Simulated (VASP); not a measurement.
A 63-atom supercell of Ge (diamond) holds As on the Ge site with a neighbouring Ge vacancy in charge state +0. It is relaxed twice, with the total moment held at 1 and at 3 μB. Calculation: PBE GGA, VASP's PBE PAW potentials (set 64) (plane waves; VASP). Run with PREC = Normal, LREAL = Auto, ISYM = 0, EDIFF = 1E-5, 400 eV cut-off, 1×1×1 Γ-centred mesh, Gaussian smearing of 0.050 eV, potentials Ge As.

The supercell is sampled at Γ alone, which is coarse: total energies, pressure and levels can be off, energies of defects by several tenths of an eV. PBE also all but closes the gap of Ge, and at 3 μB much of the moment is spread over the host's atoms, so the energy difference is not that of spins bound to the defect alone.

Task: Which spin state lies lower, and by how much?

Result: The state with 1 μB lies lower, by 0.33 eV.

The cell is a supercell with a defect, built from Ge (diamond).
